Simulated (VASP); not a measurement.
Output of a VASP run:

File OSZICAR:
```
       N       E                     dE             d eps       ncg     rms          rms(c)
DAV:   1     0.146457401121E+03    0.14646E+03   -0.10026E+04  2704   0.157E+03
DAV:   2    -0.168613549133E+02   -0.16332E+03   -0.15830E+03  2904   0.425E+02
DAV:   3    -0.245499961613E+02   -0.76886E+01   -0.75824E+01  2982   0.937E+01
DAV:   4    -0.246626279029E+02   -0.11263E+00   -0.11249E+00  3039   0.112E+01
DAV:   5    -0.246638191431E+02   -0.11912E-02   -0.11912E-02  3089   0.110E+00    0.292E+01
DAV:   6    -0.205091831175E+02    0.41546E+01   -0.33074E+01  3402   0.730E+01    0.101E+01
DAV:   7    -0.194533282691E+02    0.10559E+01   -0.88846E+00  3145   0.375E+01    0.945E+00
DAV:   8    -0.193140383311E+02    0.13929E+00   -0.83715E-01  2929   0.137E+01    0.128E+00
DAV:   9    -0.192967489172E+02    0.17289E-01   -0.50244E-02  2905   0.330E+00    0.362E-01
DAV:  10    -0.192955910402E+02    0.11579E-02   -0.49994E-03  3236   0.930E-01    0.325E-01
DAV:  11    -0.192952892549E+02    0.30179E-03   -0.23047E-03  2734   0.654E-01    0.152E-01
DAV:  12    -0.192952448565E+02    0.44398E-04   -0.32942E-04  2729   0.262E-01    0.216E-02
DAV:  13    -0.192952445916E+02    0.26486E-06   -0.55758E-06  2769   0.371E-02
   1 F= -.20200605E+02 E0= -.20200635E+02  d E =-.202006E+02
       N       E                     dE             d eps       ncg     rms          rms(c)
DAV:   1    -0.213749073417E+02   -0.20797E+01   -0.51507E+01  2729   0.112E+02    0.201E+01
DAV:   2    -0.195158837558E+02    0.18590E+01   -0.80461E+00  2719   0.468E+01    0.437E+00
DAV:   3    -0.192247289961E+02    0.29115E+00   -0.12009E+00  3082   0.126E+01    0.296E+00
DAV:   4    -0.191535890946E+02    0.71140E-01   -0.35198E-01  2904   0.898E+00    0.159E+00
DAV:   5    -0.191507638822E+02    0.28252E-02   -0.20970E-02  2714   0.244E+00    0.421E-01
DAV:   6    -0.191498335144E+02    0.93037E-03   -0.43920E-03  2769   0.965E-01    0.549E-02
DAV:   7    -0.191498188877E+02    0.14627E-04   -0.10374E-04  2964   0.141E-01    0.283E-02
DAV:   8    -0.191498149249E+02    0.39628E-05   -0.12200E-05  2995   0.514E-02    0.583E-03
DAV:   9    -0.191498158279E+02   -0.90298E-06   -0.52122E-07  1380   0.889E-03
   2 F= -.20159086E+02 E0= -.20159206E+02  d E =0.415187E-01
       N       E                     dE             d eps       ncg     rms          rms(c)
DAV:   1    -0.201677608691E+02   -0.10179E+01   -0.19694E+01  2704   0.735E+01    0.120E+01
DAV:   2    -0.196810589135E+02    0.48670E+00   -0.57119E+00  2722   0.365E+01    0.438E+00
DAV:   3    -0.193043590055E+02    0.37670E+00   -0.92045E-01  3074   0.127E+01    0.170E+00
DAV:   4    -0.192889610144E+02    0.15398E-01   -0.14681E-01  2749   0.367E+00    0.595E-01
DAV:   5    -0.192864381052E+02    0.25229E-02   -0.89858E-03  3225   0.114E+00    0.448E-01
DAV:   6    -0.192862102462E+02    0.22786E-03   -0.47920E-03  2709   0.103E+00    0.251E-01
DAV:   7    -0.192859248106E+02    0.28544E-03   -0.88459E-04  2709   0.489E-01    0.359E-02
DAV:   8    -0.192859267209E+02   -0.19103E-05   -0.32144E-05  2799   0.717E-02    0.971E-03
DAV:   9    -0.192859268848E+02   -0.16391E-06   -0.54391E-06  2944   0.240E-02
   3 F= -.20231294E+02 E0= -.20231369E+02  d E =-.306896E-01
```

**OUTCAR**
```
------------------------ aborting loop because EDIFF is reached ----------------------------------------
 Edisp (eV)   -0.94537
  FORCE on cell =-STRESS in cart. coord.  units (eV):
  Direction    XX          YY          ZZ          XY          YZ          ZX
  --------------------------------------------------------------------------------------
  Total      -0.01789    -0.01789    -0.01789     0.00000     0.00000    -0.00000
  in kB      -1.68398    -1.68398    -1.68398     0.00000     0.00000    -0.00000
  external pressure =       -1.68 kB  Pullay stress =        0.00 kB
  volume of cell :       17.02
      direct lattice vectors                 reciprocal lattice vectors
    -0.000000000  2.041535282  2.041535282    -0.244913720  0.244913720  0.244913720
     2.041535282 -0.000000000  2.041535282     0.244913720 -0.244913720  0.244913720
     2.041535282  2.041535282  0.000000000     0.244913720  0.244913720 -0.244913720
  FREE ENERGIE OF THE ION-ELECTRON SYSTEM (eV)
  ---------------------------------------------------
  free  energy   TOTEN  =       -20.2312941654 eV

  energy  without entropy=      -20.2315182187  energy(sigma->0) =      -20.23136885

 reached required accuracy - stopping structural energy minimisation
```
(Selected blocks of OUTCAR.)

**POSCAR**
```
VN
1
    0.0000000000     2.0700000000     2.0700000000
    2.0700000000     0.0000000000     2.0700000000
    2.0700000000     2.0700000000     0.0000000000
V N
1 1
Direct
  0.0000000000   0.0000000000   0.0000000000
  0.5000000000   0.5000000000   0.5000000000
```

**Question.** Write an INCAR and KPOINTS that could have produced this output.

**Answer.** This is not unique; one that fits is the input of the run itself, PBE GGA with D3 dispersion (Becke-Johnson damping), plane waves, VASP's PBE PAW potentials (set 64).

INCAR:
```
# general
SYSTEM   =  VN
PREC     =  Accurate
ENCUT    =  520   # plane-wave cut-off (eV)
LREAL    =  F   # projection in real space or not
LASPH    =  T

# electronic loop
EDIFF    =  1E-6   # SCF stop (eV)
NELM     =  100   # most electronic steps
ALGO     =  Normal   # blocked Davidson
LMAXMIX  =  4   # l cut-off of mixed one-centre charges

# smearing
ISMEAR   =  1   # Methfessel-Paxton
SIGMA    =  0.1   # width (eV)

# functional
GGA      =  PE
IVDW     =  12   # D3, Becke-Johnson

# ions
IBRION   =  2   # conjugate gradients
NSW      =  60   # most ionic steps
ISIF     =  3   # ions, shape and volume
EDIFFG   =  -0.01   # ionic stop

# output
LWAVE    =  F
LCHARG   =  F
```

KPOINTS:
```
Regular mesh
0
G
 14 14 14
0 0 0
```

POTCAR, in this order: V_sv N (PBE.64 set). Program: vasp_std.

Energy and stress use the plane-wave basis of the starting cell.

The compound is VN in the rock salt structure, which distorts at low temperature. This run relaxes it. Symmetry was kept, so distortions that lower it aren't found. The run is not spin-polarised, so no magnetic state was tried. VASP warned that the highest band is occupied, so more bands are needed.
